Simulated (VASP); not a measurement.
Output of a VASP run:

### OUTCAR
```
 ion  position               nearest neighbor table
   1  0.913  0.913  0.022-   5 2.19   4 2.19   4 2.19   5 2.20   5 2.20   4 2.20
   2  0.579  0.579  0.463-   4 0.97
   3  0.244  0.244  0.581-   5 0.97
   4  0.579  0.579  0.254-   2 0.97   1 2.19   1 2.19   1 2.20
   5  0.245  0.245  0.790-   3 0.97   1 2.19   1 2.20   1 2.20
  LATTYP: Found a base centered monoclinic cell.
 ALAT       =     5.7411100000
 B/A-ratio  =     0.5777924478
 C/A-ratio  =     0.8058546366
 COS(beta)  =    -0.0018726899
 Subroutine PRICEL returns:
 Original cell was already a primitive cell.
 Subroutine GETGRP returns: Found  2 space group operations
The static configuration has the point symmetry C_1h.
The dynamic configuration has the point symmetry C_1h.
The overall configuration has the point symmetry C_1h.
 Subroutine INISYM returns: Found  2 space group operations
 Subroutine IBZKPT returns following result:
 Found     72 irreducible k-points:

 Following reciprocal coordinates:
            Coordinates               Weight
  0.000000  0.000000  0.000000      1.000000
  0.142857 -0.000000  0.000000      4.000000
  0.285714  0.000000 -0.000000      4.000000
  0.428571 -0.000000  0.000000      4.000000
  0.142857  0.142857  0.000000      2.000000
  0.285714  0.142857  0.000000      4.000000
  0.428571  0.142857 -0.000000      4.000000
 -0.428571  0.142857  0.000000      4.000000
 -0.285714  0.142857  0.000000      4.000000
 -0.142857  0.142857  0.000000      2.000000
  0.285714  0.285714 -0.000000      2.000000
  0.428571  0.285714  0.000000      4.000000
 -0.428571  0.285714  0.000000      4.000000
 -0.285714  0.285714  0.000000      2.000000
  0.428571  0.428571  0.000000      2.000000
 -0.428571  0.428571  0.000000      2.000000
  0.000000  0.000000  0.200000      2.000000
  0.142857 -0.000000  0.200000      4.000000
  0.285714  0.000000  0.200000      4.000000
  0.428571 -0.000000  0.200000      4.000000
 -0.428571  0.000000  0.200000      4.000000
 -0.285714 -0.000000  0.200000      4.000000
 -0.142857  0.000000  0.200000      4.000000
  0.142857  0.142857  0.200000      2.000000
  0.285714  0.142857  0.200000      4.000000
  0.428571  0.142857  0.200000      4.000000
 -0.428571  0.142857  0.200000      4.000000
 -0.285714  0.142857  0.200000      4.000000
 -0.142857  0.142857  0.200000      4.000000
  0.285714  0.285714  0.200000      2.000000
  0.428571  0.285714  0.200000      4.000000
 -0.428571  0.285714  0.200000      4.000000
 -0.285714  0.285714  0.200000      4.000000
 -0.142857  0.285714  0.200000      4.000000
  0.428571  0.428571  0.200000      2.000000
 -0.428571  0.428571  0.200000      4.000000
 -0.285714  0.428571  0.200000      4.000000
 -0.142857  0.428571  0.200000      4.000000
 -0.428571 -0.428571  0.200000      2.000000
 -0.285714 -0.428571  0.200000      4.000000
   k-points           NKPTS =     72   k-points in BZ     NKDIM =     72   number of bands    NBANDS=     19
   number of dos      NEDOS =    301   number of ions     NIONS =      5
   total plane-waves  NPLWV =  17280
   dimension x,y,z NGX =    24 NGY =   24 NGZ =   30
   dimension x,y,z NGXF=    48 NGYF=   48 NGZF=   60
   ions per type =               1   2   2
   PREC   = accura    normal or accurate (medium, high low for compatibility)
   ISTART =      0    job   : 0-new  1-cont  2-samecut
   ICHARG =      2    charge: 1-file 2-atom 10-const
   ISPIN  =      2    spin polarized calculation?
   LNONCOLLINEAR =      F non collinear calculations
   LSORBIT =      F    spin-orbit coupling
   INIWAV =      1    electr: 0-lowe 1-rand  2-diag
   ENCUT  =  400.0 eV  29.40 Ry    5.42 a.u.   5.41  5.41  7.54*2*pi/ulx,y,z
   NELM   =    100;   NELMIN=  2; NELMDL= -5     # of ELM steps
   EDIFF  = 0.1E-05   stopping-criterion for ELM
   LREAL  =      F    real-space projection
...
```

### OSZICAR
```
       N       E                     dE             d eps       ncg     rms          rms(c)
DAV:   1     0.216447605243E+03    0.21645E+03   -0.12668E+04  5512   0.130E+03
DAV:   2    -0.182906012193E+02   -0.23474E+03   -0.22488E+03  6157   0.371E+02
DAV:   3    -0.340915261479E+02   -0.15801E+02   -0.15656E+02  6119   0.106E+02
DAV:   4    -0.343121781301E+02   -0.22065E+00   -0.22010E+00  6174   0.135E+01
DAV:   5    -0.343149776239E+02   -0.27995E-02   -0.27991E-02  6083   0.161E+00    0.161E+01
DAV:   6    -0.316115187668E+02    0.27035E+01   -0.21870E+01  6517   0.436E+01    0.146E+01
DAV:   7    -0.317149656103E+02   -0.10345E+00   -0.13121E+00  5589   0.157E+01    0.894E+00
DAV:   8    -0.317057502080E+02    0.92154E-02   -0.22373E-01  6193   0.431E+00    0.491E+00
DAV:   9    -0.317051590632E+02    0.59114E-03   -0.36858E-02  6024   0.218E+00    0.583E-01
DAV:  10    -0.317061096405E+02   -0.95058E-03   -0.12933E-02  6024   0.131E+00    0.207E-01
DAV:  11    -0.317069338875E+02   -0.82425E-03   -0.79097E-04  5941   0.243E-01    0.781E-02
DAV:  12    -0.317070598536E+02   -0.12597E-03   -0.14583E-04  6029   0.112E-01    0.322E-02
DAV:  13    -0.317070880119E+02   -0.28158E-04   -0.33355E-05  5957   0.424E-02    0.214E-02
DAV:  14    -0.317070895081E+02   -0.14961E-05   -0.58328E-06  6023   0.194E-02    0.765E-03
DAV:  15    -0.317070900969E+02   -0.58885E-06   -0.17415E-06  4777   0.102E-02
   1 F= -.31707090E+02 E0= -.31707090E+02  d E =-.784567E-06  mag=     5.0000
```

### OUTCAR
```
------------------------ aborting loop because EDIFF is reached ----------------------------------------
  FORCE on cell =-STRESS in cart. coord.  units (eV):
  Direction    XX          YY          ZZ          XY          YZ          ZX
  --------------------------------------------------------------------------------------
  Total       -1.7044640     -1.7193628     -0.3304709      0.0000000      0.0000000      0.0039453
  in kB      -61.9887663    -62.5306150    -12.0187233      0.0000000      0.0000000      0.1434829
  external PRESSURE =     -45.5127015 kB  Pullay stress =       0.0000000 kB
  volume of cell :       44.05
      direct lattice vectors                 reciprocal lattice vectors
     2.870555000 -1.658585000  0.000000000     0.174182345 -0.301461788  0.000326190
     2.870555000  1.658585000  0.000000000     0.174182345  0.301461788  0.000326190
    -0.008664000  0.000000000  4.626492000     0.000000000  0.000000000  0.216146489
 POSITION                                       TOTAL-FORCE (eV/Angst)
 -----------------------------------------------------------------------------------
      5.24087      0.00000      0.10299        -0.018767      0.000000     -0.010464
      3.31831      0.00000      2.14160        -0.002133      0.000000      0.673120
      1.39775      0.00000      2.68859         0.002952      0.000000     -0.652885
      3.32340      0.00000      1.17453         0.009992      0.000000     -0.690165
      1.40208      0.00000      3.65599         0.007956      0.000000      0.680394
 -----------------------------------------------------------------------------------
    total drift:                               -0.000860     -0.000000     -0.004496
  FREE ENERGIE OF THE ION-ELECTRON SYSTEM (eV)
  ---------------------------------------------------
  free  energy   TOTEN  =       -31.7070900969 eV

  energy  without entropy=      -31.7070893123  energy(sigma->0) =      -31.70708970

 total charge

# of ion       s       p       d       tot
------------------------------------------
    1        0.196   6.177   4.937  11.309
    2        0.621   0.126   0.000   0.746
    3        0.620   0.125   0.000   0.746
    4        1.575   3.569   0.000   5.144
    5        1.575   3.568   0.000   5.144
--------------------------------------------------
tot          4.587  13.564   4.937  23.089

 magnetization (x)

# of ion       s       p       d       tot
------------------------------------------
    1        0.025   0.025   4.525   4.575
    2        0.005   0.002   0.000   0.007
    3        0.005   0.002   0.000   0.007
    4        0.013   0.056   0.000   0.069
    5        0.013   0.056   0.000   0.069
--------------------------------------------------
tot          0.061   0.139   4.525   4.726
```
(Selected blocks of OUTCAR.)

File POSCAR:
```
Mn(HO)2
1
    2.8705550000    -1.6585850000     0.0000000000
    2.8705550000     1.6585850000     0.0000000000
   -0.0086640000     0.0000000000     4.6264920000
Mn H O
1 2 2
Direct
  0.9129000000   0.9129000000   0.0222600000
  0.5786900000   0.5786900000   0.4629000000
  0.2443400000   0.2443400000   0.5811300000
  0.5792600000   0.5792600000   0.2538700000
  0.2454100000   0.2454100000   0.7902300000
```

Question: Write an INCAR and KPOINTS that could have produced this output.

Answer: One answer among several that fit: the input of the run itself, PBEsol GGA + U (Dudarev), plane waves, VASP's PBE PAW potentials (set 64).

### KPOINTS
```
Automatic mesh
0
Gamma
7 7 5
0 0 0
```

### INCAR
```
! general
SYSTEM   = Mn(HO)2
PREC     = Accurate
ENCUT    = 400
LREAL    = .False.
LASPH    = .True.

! electronic loop
EDIFF    = 1E-6
NELM     = 100
ALGO     = Normal
LMAXMIX  = 4

! smearing
ISMEAR   = -1
SIGMA    = 0.05

! functional
GGA      = PS

! spin
ISPIN    = 2

! DFT+U
LDAU     = .True.
LDAUTYPE = 2
LDAUL    = 2 -1 -1
LDAUU    = 2.0 0 0
LDAUJ    = 0 0 0

! ions
ISIF     = 2

! output
LWAVE    = .False.
LCHARG   = .False.
LORBIT   = 11
```

POTCAR, in this order: Mn_pv H O (PBE.64 set). Program: vasp_std. The INCAR's line for the spin-polarised start is left out here.

At this cut-off the stress carries a Pulay error, which pulls relaxed volumes low. The run has a spin-polarised start. Other spin orders were not tried in this run.

The structure comes from a computed database's MnH2O2 entry; how it stands against other phases isn't given here. The cell was not relaxed at this level. The run is one of a series of settings (LDAU = .TRUE., LDAUJ = 0 0 0, LDAUL = 2 -1 -1, LDAUTYPE = 2, LDAUU = 2.0 0 0 against the base run), some of them coarse on purpose.
